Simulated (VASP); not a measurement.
## InBi2B (ordered alloy on zincblende lattice): a LDA single-point calculation in VASP

INCAR

```
ISIF = 2
SIGMA = 0.02
LCHARG = .FALSE.
PREC = Accurate
EDIFF = 1E-7
NELM = 120
ENCUT = 520
LWAVE = .FALSE.
GGA = CA
NSW = 0
IBRION = -1
LASPH = .TRUE.
LREAL = .FALSE.
NBANDS = 31
ISMEAR = -1
```

KPOINTS

```
KPOINTS created by Atomic Simulation Environment
0
Gamma
8 8 8
0 0 0
```

KPOINTS_OPT

```
special points
10
Reciprocal
0.0000000000 0.0000000000 0.0000000000 1
0.5000000000 0.0000000000 0.0000000000 1
0.5000000000 0.1850711946 -0.1850711946 1
0.8149288054 0.5000000000 0.1850711946 1
0.5000000000 0.5000000000 0.5000000000 1
0.3425355973 0.0000000000 -0.3425355973 1
0.6574644027 0.3425355973 0.0000000000 1
0.5000000000 0.5000000000 0.0000000000 1
0.6574644027 0.6574644027 0.1850711946 1
0.1250000000 0.1250000000 0.1250000000 1
```

POSCAR

```
B  In Bi
 1.0000000000000000
     2.1345902647341721    1.2324062639696880    7.4173013935202059
    -2.1345902647341721    1.2324062639696880    7.4173013935202059
     0.0000000000000000   -2.4648125278917994    7.4173013935281098
 B   In  Bi
   1   1   2
Cartesian
  2.1345902647341721  1.2324062639696367  7.3932564558728178
 -0.0000000000000000  0.0000000000235570 11.0177083782959393
  0.0000000000000001  0.0000000000173079  8.0949775321294428
 -0.0000000000000001  0.0000000000424458 19.8521913454421188
```

VASP ran with the recommended LDA PAW datasets (46 valence electrons in the cell).

Command

```
mpirun -np 1 vasp_std
```

OSZICAR

```
N       E                     dE             d eps       ncg     rms          rms(c)
DAV:   1     0.479814817362E+03    0.47981E+03   -0.23406E+04  4030   0.179E+03
DAV:   2     0.335378533281E+02   -0.44628E+03   -0.43523E+03  4065   0.479E+02
DAV:   3    -0.155442639475E+02   -0.49082E+02   -0.48184E+02  4877   0.178E+02
DAV:   4    -0.177185563175E+02   -0.21743E+01   -0.21675E+01  4813   0.407E+01
DAV:   5    -0.178376822394E+02   -0.11913E+00   -0.11912E+00  6404   0.860E+00    0.468E+00
DAV:   6    -0.172713090460E+02    0.56637E+00   -0.14225E+00  5219   0.765E+00    0.233E+00
DAV:   7    -0.172351117018E+02    0.36197E-01   -0.29761E-01  5044   0.257E+00    0.110E+00
DAV:   8    -0.172202581562E+02    0.14854E-01   -0.53953E-02  5585   0.121E+00    0.324E-01
DAV:   9    -0.172183548346E+02    0.19033E-02   -0.90750E-03  5490   0.558E-01    0.127E-01
DAV:  10    -0.172181629967E+02    0.19184E-03   -0.13124E-03  4866   0.232E-01    0.654E-02
DAV:  11    -0.172181834700E+02   -0.20473E-04   -0.23255E-04  5672   0.897E-02    0.153E-02
DAV:  12    -0.172181844779E+02   -0.10080E-05   -0.17913E-05  5241   0.281E-02    0.563E-03
DAV:  13    -0.172181844342E+02    0.43762E-07   -0.41484E-06  5360   0.145E-02    0.170E-03
DAV:  14    -0.172181844390E+02   -0.48158E-08   -0.53076E-07  4298   0.516E-03
   1 F= -.17218184E+02 E0= -.17217195E+02  d E =-.197879E-02
       N       E                     dE             ncg
DAV:   1     0.582813569890E+04   -0.10323E+05      620
DAV:   2     0.139206202685E+04   -0.44361E+04      620
DAV:   3     0.898393438154E+03   -0.49367E+03      756
DAV:   4     0.876669962225E+03   -0.21723E+02      740
DAV:   5     0.875516044546E+03   -0.11539E+01      959
DAV:   6     0.875500512796E+03   -0.15532E-01      827
DAV:   7     0.875499780155E+03   -0.73264E-03      966
DAV:   8     0.875499764867E+03   -0.15288E-04      894
DAV:   9     0.875499764159E+03   -0.70723E-06      760
DAV:  10     0.875499764136E+03   -0.23442E-07      513
```

From OUTCAR

```
k-points           NKPTS =     65   k-points in BZ     NKDIM =     65   number of bands    NBANDS=     31

   NELECT =      46.0000    total number of electrons

   dimension x,y,z NGX =    60 NGY =   60 NGZ =   60
   dimension x,y,z NGXF=   120 NGYF=  120 NGZF=  120

  energy-cutoff  :      520.00
  volume of cell :      117.08
      direct lattice vectors                 reciprocal lattice vectors
     2.134590265  1.232406264  7.417301394     0.234236991  0.135236790  0.044939974
    -2.134590265  1.232406264  7.417301394    -0.234236991  0.135236790  0.044939974
     0.000000000 -2.464812528  7.417301394     0.000000000 -0.270473579  0.044939974

 k-points in reciprocal lattice and weights: KPOINTS created by Atomic Simulation Env
   0.00000000  0.00000000  0.00000000       0.002
   0.12500000 -0.00000000  0.00000000       0.012
   0.25000000 -0.00000000  0.00000000       0.012
   0.37500000 -0.00000000  0.00000000       0.012
   0.50000000 -0.00000000  0.00000000       0.006
   0.12500000  0.12500000  0.00000000       0.012
   0.25000000  0.12500000  0.00000000       0.023
   0.37500000  0.12500000  0.00000000       0.023
   ...

 E-fermi :   5.5838

 k-point     1 :       0.0000    0.0000    0.0000
  band No.  band energies     occupation
      1     -17.5888      2.00000
      2     -17.5537      2.00000
      3     -17.5537      2.00000
      4     -17.5333      2.00000
      5     -17.5333      2.00000
      6     -17.1996      2.00000
      7     -17.1935      2.00000
      8     -17.1935      2.00000
      9     -17.1478      2.00000
     10     -17.1478      2.00000
     11      -9.2828      2.00000
     12      -9.2649      2.00000
     13      -9.2649      2.00000
     14      -9.1980      2.00000
     15      -9.1980      2.00000
     16      -7.2634      2.00000
     17      -5.8787      2.00000
     18      -1.3245      2.00000
     19       3.6420      2.00000
     20       3.9633      2.00000
     21       3.9633      2.00000
     22       4.9200      2.00000
     23       5.5531      1.64483
     24       6.1864      0.00000
     25       6.1864      0.00000
     26       7.9307      0.00000
     27       7.9307      0.00000
     28       8.4442      0.00000
     29       9.6310      0.00000
     30       9.6310      0.00000
     31      10.1218      0.00000

 k-point     2 :       0.1250   -0.0000    0.0000
  band No.  band energies     occupation
      1     -17.5871      2.00000
      2     -17.5547      2.00000
      3     -17.5529      2.00000
      4     -17.5337      2.00000
      5     -17.5312      2.00000
      6     -17.1981      2.00000
      7     -17.1934      2.00000
      8     -17.1919      2.00000
      9     -17.1484      2.00000
     10     -17.1464      2.00000
     11      -9.2957      2.00000
     12      -9.2671      2.00000
     13      -9.2601      2.00000
     14      -9.2034      2.00000
     15      -9.1987      2.00000
     16      -7.1237      2.00000
     17      -5.7838      2.00000
     18      -1.2403      2.00000
     19       2.4343      2.00000
     20       3.6844      2.00000
     21       3.7346      2.00000
     22       4.7373      2.00000
     23       5.7103      0.00358
     24       5.7512      0.00046
     25       6.4816      0.00000
     26       7.6820      0.00000
     27       8.4303      0.00000
     28       8.8537      0.00000
     29       9.6261      0.00000
     30      10.0494      0.00000
     31      10.7808      0.00000

 k-point     3 :       0.2500   -0.0000    0.0000
  band No.  band energies     occupation
      1     -17.5832      2.00000
      2     -17.5570      2.00000
      3     -17.5517      2.00000
      4     -17.5343      2.00000
      5     -17.5252      2.00000
      6     -17.1969      2.00000
      7     -17.1910      2.00000
      8     -17.1883      2.00000
      9     -17.1495      2.00000
     10     -17.1423      2.00000
     11      -9.3412      2.00000
     12      -9.2582      2.00000
     13      -9.2500      2.00000
     14      -9.2121      2.00000
     15      -9.1988      2.00000
     16      -6.7350      2.00000
     17      -5.5548      2.00000
     18      -1.0941      2.00000
     19       1.2081      2.00000
     20       2.2922      2.00000
     21       3.2866      2.00000
     22       3.9468      2.00000
     23       5.0529      2.00000
     24       6.1101      0.00000
     25       6.8462      0.00000
     26       7.7573      0.00000
     27       8.9369      0.00000
     28       9.3538      0.00000
     29      10.2832      0.00000
     30      10.6748      0.00000
     31      10.7426      0.00000

 k-point     4 :       0.3750   -0.0000    0.0000
  band No.  band energies     occupation
      1     -17.5802      2.00000
      2     -17.5591      2.00000
      3     -17.5513      2.00000
      4     -17.5344      2.00000
      5     -17.5183      2.00000
      6     -17.1975      2.00000
      7     -17.1872      2.00000
      8     -17.1854      2.00000
      9     -17.1502      2.00000
     10     -17.1377      2.00000
     11      -9.3858      2.00000
     12      -9.2487      2.00000
     13      -9.2432      2.00000
     14      -9.2179      2.00000
     15      -9.1956      2.00000
     16      -6.1970      2.00000
     17      -5.3854      2.00000
     18      -1.1274      2.00000
     19       0.3286      2.00000
     20       1.5747      2.00000
     21       2.9274      2.00000
     22       2.9574      2.00000
     23       4.5452      2.00000
     24       6.1109      0.00000
     25       7.2295      0.00000
     26       7.8606      0.00000
     27       9.0769      0.00000
     28       9.6816      0.00000
     29      10.1058      0.00000
     30      10.7304      0.00000
     31      10.9975      0.00000

 k-point     5 :       0.5000   -0.0000    0.0000
  band No.  band energies     occupation
      1     -17.5792      2.00000
      2     -17.5599      2.00000
      3     -17.5514      2.00000
      4     -17.5342      2.00000
      5     -17.5152      2.00000
      6     -17.1978      2.00000
      7     -17.1857      2.00000
      8     -17.1843      2.00000
      9     -17.1503      2.00000
     10     -17.1356      2.00000
     11      -9.4035      2.00000
     12      -9.2453      2.00000
     13      -9.2416      2.00000
     14      -9.2196      2.00000
     15      -9.1931      2.00000
     16      -5.8181      2.00000
     17      -5.4433      2.00000
     18      -1.1527      2.00000
     19      -0.1917      2.00000
     20       1.9580      2.00000
     21       2.1239      2.00000
     22       2.7958      2.00000
     23       4.3647      2.00000
     24       6.0642      0.00000
     25       7.4453      0.00000
     26       8.1706      0.00000
     27       8.4596      0.00000
     28       9.6616      0.00000
     29      10.4110      0.00000
     30      10.5760      0.00000
     31      10.9443      0.00000

 k-point     6 :       0.1250    0.1250    0.0000
  band No.  band energies     occupation
      1     -17.5871      2.00000
      2     -17.5547      2.00000
      3     -17.5529      2.00000
      4     -17.5337      2.00000
      5     -17.5312      2.00000
      6     -17.1981      2.00000
      7     -17.1934      2.00000
      8     -17.1919      2.00000
      9     -17.1484      2.00000
     10     -17.1464      2.00000
     11      -9.2957      2.00000
     12      -9.2671      2.00000
     13      -9.2601      2.00000
     14      -9.2033      2.00000
     15      -9.1987      2.00000
     16      -7.1155      2.00000
     17      -5.8023      2.00000
     18      -1.1991      2.00000
     19       2.3986      2.00000
     20       3.6460      2.00000
     21       3.6992      2.00000
     22       4.8235      2.00000
     23       5.5606      1.52256
     24       5.8819      0.00000
     25       6.4103      0.00000
     26       7.9996      0.00000
     27       8.2467      0.00000
     28       8.8586      0.00000
     29       9.5420      0.00000
     30      10.1100      0.00000
     31      10.7051      0.00000

 ...

  Total       -1.8124119     -1.8124119     -1.7522086      0.0000000      0.0000000      0.0000000
  in kB      -24.8028673    -24.8028673    -23.9789852      0.0000000      0.0000000      0.0000000
  external PRESSURE =     -24.5282399 kB  Pullay stress =       0.0000000 kB

 POSITION                                       TOTAL-FORCE (eV/Angst)
 -----------------------------------------------------------------------------------
      0.00000      0.00000     22.22786         0.000000     -0.000000     -0.100859
      0.00000      0.00000     11.01771         0.000000      0.000000      0.036432
      0.00000      0.00000      8.09498         0.000000     -0.000000     -0.055484
      0.00000      0.00000     19.85219         0.000000      0.000000      0.119911
 -----------------------------------------------------------------------------------
    total drift:                               -0.000000      0.000000     -0.000383

  FREE ENERGIE OF THE ION-ELECTRON SYSTEM (eV)
  ---------------------------------------------------
  free  energy   TOTEN  =       -17.2181844390 eV

  energy  without entropy=      -17.2162056540  energy(sigma->0) =      -17.21719505
```

```yaml
gap_between_bands_v_and_c: "-1.21 eV (bands overlap: a metal)"
least_direct_gap: 0.00 eV
pressure: -2.5 GPa
largest_force: 0.12 eV/Å
```

Band v is the last that the valence electrons fill when counted band by band, and c is the next.

The run took about 11 min on one core of a shared host (Intel Xeon Platinum 8488C) and held 0.59 GiB at most.
